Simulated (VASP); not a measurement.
All values below come from PBE GGA with D3 dispersion (zero damping), VASP's PBE PAW potentials (set 64) (plane waves; VASP).

VASP input:

**INCAR**
```
GGA  =  PE
LORBIT  =  11
LCHARG  =  .TRUE.
NELM  =  100
IVDW  =  11
ISIF  =  2
LMAXMIX  =  4
EDIFF  =  1E-7
ALGO  =  Normal   ! blocked Davidson
PREC  =  Accurate
ENCUT  =  520
NEDOS  =  601
SYSTEM  =  ZrN
ISMEAR  =  -5   ! tetrahedra, Bloechl
LWAVE  =  .FALSE.
LREAL  =  .FALSE.   ! projection in real space or not
LASPH  =  .TRUE.
```

File POSCAR:
```
ZrN
1
    0.0000000000     2.2814953048     2.2814953048
    2.2814953048     0.0000000000     2.2814953048
    2.2814953048     2.2814953048    -0.0000000000
Zr N
1 1
Direct
  0.0000000000   0.0000000000   0.0000000000
  0.5000000000   0.5000000000   0.5000000000
```

### KPOINTS
```
kpoints
0
Gamma
 15 15 15
0 0 0
```

POTCAR, in this order: Zr_sv N (PBE.64 set). Program: vasp_std.

Output

File OSZICAR:
```
       N       E                     dE             d eps       ncg     rms          rms(c)
DAV:   1     0.131727803779E+03    0.13173E+03   -0.95950E+03  2880   0.141E+03
DAV:   2    -0.163923506231E+02   -0.14812E+03   -0.14042E+03  3404   0.372E+02
DAV:   3    -0.235155067635E+02   -0.71232E+01   -0.70320E+01  3912   0.779E+01
DAV:   4    -0.238156976268E+02   -0.30019E+00   -0.30000E+00  4028   0.148E+01
DAV:   5    -0.238211459883E+02   -0.54484E-02   -0.54477E-02  3764   0.185E+00    0.229E+01
DAV:   6    -0.204368236430E+02    0.33843E+01   -0.17406E+01  3536   0.339E+01    0.956E+00
DAV:   7    -0.203808529977E+02    0.55971E-01   -0.11634E+00  3816   0.862E+00    0.658E+00
DAV:   8    -0.203676606271E+02    0.13192E-01   -0.20700E-01  3388   0.418E+00    0.105E+00
DAV:   9    -0.203609062328E+02    0.67544E-02   -0.57957E-02  3696   0.156E+00    0.431E-01
DAV:  10    -0.203606149451E+02    0.29129E-03   -0.43700E-03  3340   0.751E-01    0.223E-01
DAV:  11    -0.203606023237E+02    0.12621E-04   -0.28766E-04  3344   0.206E-01    0.365E-02
DAV:  12    -0.203605982052E+02    0.41184E-05   -0.61055E-06  4028   0.259E-02    0.886E-03
DAV:  13    -0.203605983861E+02   -0.18088E-06   -0.57172E-07  3384   0.798E-03    0.149E-03
DAV:  14    -0.203605983889E+02   -0.27931E-08   -0.45258E-08  1952   0.208E-03
   1 F= -.21010638E+02 E0= -.21010638E+02  d E =0.000000E+00
```

File OUTCAR:
```
------------------------ aborting loop because EDIFF is reached ----------------------------------------
 Edisp (eV)   -0.65004
  FORCE on cell =-STRESS in cart. coord.  units (eV):
  Direction    XX          YY          ZZ          XY          YZ          ZX
  --------------------------------------------------------------------------------------
  Total       0.00776     0.00776     0.00776     0.00000     0.00000    -0.00000
  in kB       0.52354     0.52354     0.52354     0.00000     0.00000    -0.00000
  external pressure =        0.52 kB  Pullay stress =        0.00 kB
  volume of cell :       23.75
      direct lattice vectors                 reciprocal lattice vectors
     0.000000000  2.281495305  2.281495305    -0.219154516  0.219154516  0.219154516
     2.281495305  0.000000000  2.281495305     0.219154516 -0.219154516  0.219154516
     2.281495305  2.281495305  0.000000000     0.219154516  0.219154516 -0.219154516
  FREE ENERGIE OF THE ION-ELECTRON SYSTEM (eV)
  ---------------------------------------------------
  free  energy   TOTEN  =       -21.0106377331 eV

  energy  without entropy=      -21.0106377331  energy(sigma->0) =      -21.01063773

 total charge

# of ion       s       p       d       tot
------------------------------------------
    1        2.163   6.035   1.690   9.888
    2        1.243   2.484   0.000   3.728
--------------------------------------------------
tot          3.407   8.519   1.690  13.616
```
(Selected blocks of OUTCAR.)

OUTCAR:
```
 val. band max:       12.1923224530   @ k =  -0.1333   0.0667   0.0000

 cond. band min:      12.1372539152   @ k =   0.0667   0.0667   0.0000


 Fermi energy:        12.1943368637

 k-point     1 :       0.0000    0.0000    0.0000
  band No.  band energies     occupation
      1     -37.3976      2.00000
      2     -15.0034      2.00000
      3     -15.0034      2.00000
      4     -15.0034      2.00000
      5      -4.1786      2.00000
      6       9.4787      2.00000
      7       9.4787      2.00000
      8       9.4787      2.00000
      9      11.7505      2.00000
     10      11.7505      2.00000
     11      11.7505      2.00000
     12      13.7720      0.00000

 k-point     2 :       0.0667    0.0000    0.0000
  band No.  band energies     occupation
      1     -37.3912      2.00000
      2     -15.0629      2.00000
      3     -15.0078      2.00000
      4     -15.0078      2.00000
      5      -4.0846      2.00000
      6       9.0864      2.00000
      7       9.2088      2.00000
      8       9.2088      2.00000
      9      11.8904      2.00000
     10      11.8904      2.10786
     11      11.8907      1.97288
     12      14.1121      0.00000

 k-point     3 :       0.1333    0.0000    0.0000
  band No.  band energies     occupation
      1     -37.3730      2.00000
      2     -15.2270      2.00000
      3     -15.0199      2.00000
      4     -15.0199      2.00000
      5      -3.8198      2.00000
      6       8.2159      2.00000
      7       8.6138      2.00000
      8       8.6138      2.00000
      9      12.1524      1.84665
     10      12.2484      0.35286
     11      12.2484      0.11046
     12      14.9659      0.00000

 k-point     4 :       0.2000    0.0000    0.0000
  band No.  band energies     occupation
      1     -37.3460      2.00000
      2     -15.4588      2.00000
      3     -15.0377      2.00000
      4     -15.0377      2.00000
      5      -3.4292      2.00000
      6       7.2164      2.00000
...
```

For a metal the tetrahedron method with Blöchl corrections gives inexact stress and forces.

The compound is ZrN in the rock salt structure. It was relaxed first. The electron count is odd and the run is not spin-polarised, which forces a metal.
